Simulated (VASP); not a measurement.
Level of theory: PBEsol GGA, VASP's PBE PAW potentials (set 64) (plane waves; VASP).

Input for VASP

### INCAR
```
ALGO = Normal   ! blocked Davidson
LCHARG = .FALSE.
NELM = 100   ! most electronic steps
ENCUT = 520
EDIFF = 1E-6
IBRION = 2
ISIF = 3
ISMEAR = 0
LMAXMIX = 4
SIGMA = 0.05
LASPH = .TRUE.   ! aspherical one-centre terms
EDIFFG = -0.02   ! ionic stop
LREAL = .FALSE.   ! projection in real space or not
GGA = PS   ! PBEsol
LWAVE = .FALSE.
SYSTEM = BaCa3O4
PREC = Accurate
NSW = 60   ! most ionic steps
```

**KPOINTS**
```
Automatic mesh
0
Gamma
4 4 7
0 0 0
```

### POSCAR
```
BaCa3O4
1
   -0.0068288069     4.9953073281     4.9905108659
    4.9953073281    -0.0068288069     4.9905108659
    2.4942392606     2.4942392606     0.0000000000
Ca O Ba
3 4 1
Direct
  0.0000000000   0.0000000000   0.0000000000
  0.0000000000   0.5000000000   0.0000000000
  0.5000000000   0.0000000000   0.0000000000
  0.2389936471   0.2389936471   0.5220127059
  0.2273830127   0.7726169873   0.5000000000
  0.7726169873   0.2273830127   0.5000000000
  0.7610063529   0.7610063529   0.4779872941
  0.5000000000   0.5000000000   0.0000000000
```

POTCAR, in this order: Ca_sv O Ba_sv (PBE.64 set). Program: vasp_std.

What does the run give for the energy per atom (σ→0), volume per atom?

| Item | Result |
|---|---|
| energy per atom (σ→0) | -6.465 eV/atom |
| volume per atom | 15.57 Å³/atom |

OSZICAR:
```
...
       N       E                     dE             d eps       ncg     rms          rms(c)
DAV:   1    -0.517241304683E+02   -0.92352E-03   -0.63801E-02  2860   0.165E+00    0.205E-01
DAV:   2    -0.517234773961E+02    0.65307E-03   -0.34134E-03  3526   0.324E-01    0.810E-02
DAV:   3    -0.517233161371E+02    0.16126E-03   -0.31901E-04  4138   0.136E-01    0.357E-02
DAV:   4    -0.517232933332E+02    0.22804E-04   -0.24370E-04  4450   0.796E-02    0.139E-02
DAV:   5    -0.517232931139E+02    0.21937E-06   -0.12040E-05  3910   0.216E-02    0.886E-03
DAV:   6    -0.517232921779E+02    0.93595E-06   -0.44874E-06  3080   0.126E-02
   5 F= -.51723292E+02 E0= -.51723292E+02  d E =-.855803E-04
```

The structure was generated: BaCa3O4 was put into an ordered model structure (Cmmm), which need not be its known phase. This run relaxes it. Symmetry was kept, so distortions that lower it aren't found. The start is the result of an earlier pass.
